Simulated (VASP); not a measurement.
# Hf2CO2 (l.b) in VASP: single point with LDA

Aim: the single point of Hf2CO2 (l.b) with LDA.

Program: VASP 6.6.1. These are calculated values, not measurements. Logs are shortened: lines on timing, memory, paths and dates and some standing lists are left out, and cuts for length are marked.

## Step 1: The cell of the first run

The cell holds a slab with vacuum, 5 atoms: a = 3.202 Å, b = 3.202 Å, c = 25.780 Å, α = 90.00°, β = 90.00°, γ = 120.00°.

## Step 2: Single point, LDA

File INCAR:

```
  PREC = Accurate
  ENCUT = 520
  EDIFF = 1E-6
  ISMEAR = 0
  SIGMA = 0.04
  LREAL = F
  LASPH = T
  NELM = 120
  ALGO = Normal
  ISIF = 2
  LWAVE = F
  LCHARG = T
  LDIPOL = T
  IDIPOL = 3
  DIPOL = 0.5 0.5 0.617
  GGA = CA
  LELF = T
  LVHAR = T
  LVACPOTAV = T
  NBANDS = 26
  GGA_COMPAT = F
  NELMDL = -8
```

File KPOINTS:

```
regular mesh
0
Gamma
  12 12 1
```

File POSCAR:

```
Hf2CO2
1.0
    3.2024701752      0.0000000000      0.0000000000
   -1.6012350876      2.7734205266      0.0000000000
    0.0000000000      0.0000000000     25.7800000000
O Hf C
2 2 1
Direct
    0.3333333333      0.6666666667      0.5287071713
    0.6666666667      0.3333333333      0.7058803776
    0.6666666667      0.3333333333      0.5643892081
    0.3333333333      0.6666666667      0.6700545706
    0.0000000000      0.0000000000      0.6172258354
```

Potentials or basis: VASP PAW LDA potentials, release 64 (O, Hf_pv, C).

On the command line:

```console
cat potpaw_LDA.64/O/POTCAR potpaw_LDA.64/Hf_pv/POTCAR potpaw_LDA.64/C/POTCAR > POTCAR
mpirun -np 1 vasp_std > vasp.out
```

OUTCAR:

```text
PREC = Accurate
   ENCUT = 520
   EDIFF = 1E-6
   ISMEAR = 0
   LREAL = F
   LASPH = T
   NELM = 120
   ISIF = 2
   GGA = CA
   NELMDL = -8

 ion  position               nearest neighbor table
   1  0.333  0.667  0.529-   3 2.07   3 2.07   3 2.07
   2  0.667  0.333  0.706-   4 2.07   4 2.07   4 2.07
   3  0.667  0.333  0.564-   1 2.07   1 2.07   1 2.07   5 2.30   5 2.30   5 2.30   4 3.29   4 3.29
                             4 3.29
   4  0.333  0.667  0.670-   2 2.07   2 2.07   2 2.07   5 2.30   5 2.30   5 2.30   3 3.29   3 3.29
                             3 3.29
   5  0.000  0.000  0.617-   4 2.30   4 2.30   4 2.30   3 2.30   3 2.30   3 2.30

  LATTYP: Found a hexagonal cell.
 ALAT       =     3.2024701752
 C/A-ratio  =     8.0500359378

  Lattice vectors:

 A1 = (   3.2024701752,   0.0000000000,   0.0000000000)
 A2 = (  -1.6012350876,   2.7734205266,   0.0000000000)
 A3 = (   0.0000000000,   0.0000000000,  25.7800000000)

Analysis of symmetry for initial positions (statically):
=====================================================================
 Subroutine PRICEL returns:
 Original cell was already a primitive cell.

 Routine SETGRP: Setting up the symmetry group for a
 hexagonal supercell.

 Subroutine GETGRP returns: Found  6 space group operations
 (whereof  6 operations were pure point group operations)
 out of a pool of 24 trial point group operations.

The static configuration has the point symmetry C_3v.

Analysis of symmetry for dynamics (positions and initial velocities):
=====================================================================
 Subroutine PRICEL returns:
 Original cell was already a primitive cell.

 Routine SETGRP: Setting up the symmetry group for a
 hexagonal supercell.

 Subroutine GETGRP returns: Found  6 space group operations
 (whereof  6 operations were pure point group operations)
 out of a pool of 24 trial point group operations.

The dynamic configuration has the point symmetry C_3v.

 Subroutine INISYM returns: Found  6 space group operations
 (whereof  6 operations are pure point group operations),
 and found     1 'primitive' translations

----------------------------------------------------------------------------------------

                                     Primitive cell

  volume of cell :     228.9727

  direct lattice vectors                    reciprocal lattice vectors
[... 92 lines left out ...]
   NFREE  =      0    steps in history (QN), initial steepest desc. (CG)
   ISIF   =      2    stress and relaxation
   ISYM   =      2    0-nonsym 1-usesym 2-fastsym
   POTIM  = 0.5000    time-step for ionic-motion
   TEBEG  =    0.0;   TEEND  =   0.0 temperature during run
   PSTRESS=    0.0 pullay stress
   NELECT =      36.0000    total number of electrons
   NUPDOWN=      -1.0000    fix difference up-down
   EMIN   =  10.00;   EMAX   =-10.00  energy-range for DOS
   EFERMI =   0.00;   METHOD = LEGACY
   ISMEAR =     0;   SIGMA  =   0.04  broadening in eV -4-tet -1-fermi 0-gaus
   EFERMI_NEDOS =   21; number of points for ismear=-14 and -15
   IALGO  =     38    algorithm
   IMIX   =      4    mixing-type and parameters
     AMIX     =   0.40;   BMIX     =  1.00
     AMIX_MAG =   1.60;   BMIX_MAG =  1.00
  volume/ion in A,a.u.               =      45.79       309.04
  Fermi-wavevector in a.u.,A,eV,Ry     =   0.883584  1.669731 10.622345  0.780720
  Thomas-Fermi vector in A             =   2.004369
   LORBIT       =      0    0 simple, 1 ext, 2 COOP (PROOUT), +10 PAW based schemes
   GGA     = CA    functional components
   LHFCALC =     F    Hartree Fock is set to
   AEXX    =    0.0000 exact exchange contribution
   IVDW    =     0    specifies the selected vdW correction
   LEPSILON=     F    determine dielectric tensor
   LRPA    =     F    only Hartree local field effects (RPA)
 non-spin polarized calculation
 Gauss-broadening in eV      SIGMA  =   0.04
  energy-cutoff  :      520.00
  volume of cell :      228.97
 maximum number of plane-waves:      6210
 NGX is ok and might be reduce to    24
   NGX = 11   NGY = 11   NGZ = 95

 dipolmoment           0.000000      0.000000     -0.000001 electrons x Angstroem

 number of electron      35.9999999 magnetization

 dipolmoment           0.000000      0.000000      0.001565 electrons x Angstroem

 Free energy of the ion-electron system (eV)
  ---------------------------------------------------
  ext. energy  EPLUGINS =         0.00000000
  ---------------------------------------------------
  free energy    TOTEN  =       -54.85341940 eV

  energy without entropy =      -54.85341940  energy(sigma->0) =      -54.85341940

 E-fermi :  -2.6108     XC(G=0):  -3.5738

 val. band max:       -2.8416819130   @ k =   0.0000   0.0000   0.0000
 cond. band min:      -1.9463195218   @ k =   0.5000  -0.0000   0.0000
 fundamental gap:      0.8953623913
 Fermi energy:        -2.6108190174

 k-point     1 :       0.0000    0.0000    0.0000
  band No.  band energies     occupation
      1     -33.3351      2.00000
      2     -32.9965      2.00000
      3     -32.7595      2.00000
      4     -32.7595      2.00000
      5     -32.7285      2.00000
      6     -32.7285      2.00000
[... 540 lines left out ...]
     25       4.9855      0.00000
     26       4.9873      0.00000

------------------------ aborting loop because EDIFF is reached ----------------------------------------

  FORCE on cell =-STRESS in cart. coord.  units (eV):
  Direction    XX          YY          ZZ          XY          YZ          ZX
  --------------------------------------------------------------------------------------
  -------------------------------------------------------------------------------------
  Total        0.6961992      0.6961992     -0.3385146      0.0000000      0.0000000     -0.0000000
  in kB        4.8714739      4.8714739     -2.3686686      0.0000000      0.0000000     -0.0000000
  external PRESSURE =       2.4580931 kB  Pullay stress =       0.0000000 kB

 VOLUME and BASIS-vectors are now :
 -----------------------------------------------------------------------------
  energy-cutoff  :      520.00
  volume of cell :      228.97
      direct lattice vectors                 reciprocal lattice vectors
     3.202470175  0.000000000  0.000000000     0.312258958  0.180282793  0.000000000
    -1.601235088  2.773420527  0.000000000     0.000000000  0.360565587  0.000000000
     0.000000000  0.000000000 25.780000000     0.000000000  0.000000000  0.038789760

 POSITION                                       TOTAL-FORCE (eV/Angst)
 -----------------------------------------------------------------------------------
     -0.00000      1.84895     13.63007         0.000000     -0.000000      0.091928
      1.60124      0.92447     18.19760        -0.000000      0.000000     -0.149003
      1.60124      0.92447     14.54995        -0.000000      0.000000     -0.070683
     -0.00000      1.84895     17.27401        -0.000000      0.000000      0.125045
      0.00000      0.00000     15.91208         0.000000      0.000000      0.002713
 -----------------------------------------------------------------------------------
    total drift:                                0.000000     -0.000000      0.000315

  FREE ENERGIE OF THE ION-ELECTRON SYSTEM (eV)
  ---------------------------------------------------
  free  energy   TOTEN  =       -54.8534193986 eV

  energy  without entropy=      -54.8534193986  energy(sigma->0) =      -54.85341940

 vacuum level on the upper side and lower side of the slab         2.827         2.795
```

Run time: 3.6 min. Hardware: 1 thread of Intel Xeon Platinum 8375C at 2.90GHz (Ice Lake), shared host; peak memory 0.32 GiB.

What came out:

```yaml
Free_energy: -54.8534 eV
Largest_force: 0.149 eV/Å
Band_gap_on_the_k_mesh: 0.90 eV, indirect (least direct gap 2.02 eV)
```

Forces on the atoms (eV/Å):
```
O    0.000  0.000  0.092
O    0.000  0.000 -0.149
Hf   0.000  0.000 -0.071
Hf   0.000  0.000  0.125
C    0.000  0.000  0.003
```

Levels at points of the mesh, in eV from the valence-band top:
```
           k point  band 15  band 16  band 17  band 18  band 19  band 20  band 21  band 22
(0.00, 0.00, 0.00)    -4.57    -1.54     0.00     0.00     2.24     2.24     2.61     3.96
(0.50, 0.00, 0.00)    -3.83    -3.21    -1.55    -1.12     0.90     3.51     4.83     4.98
```

Caveat: spin-orbit coupling is left out, which moves the levels of the heavy elements.
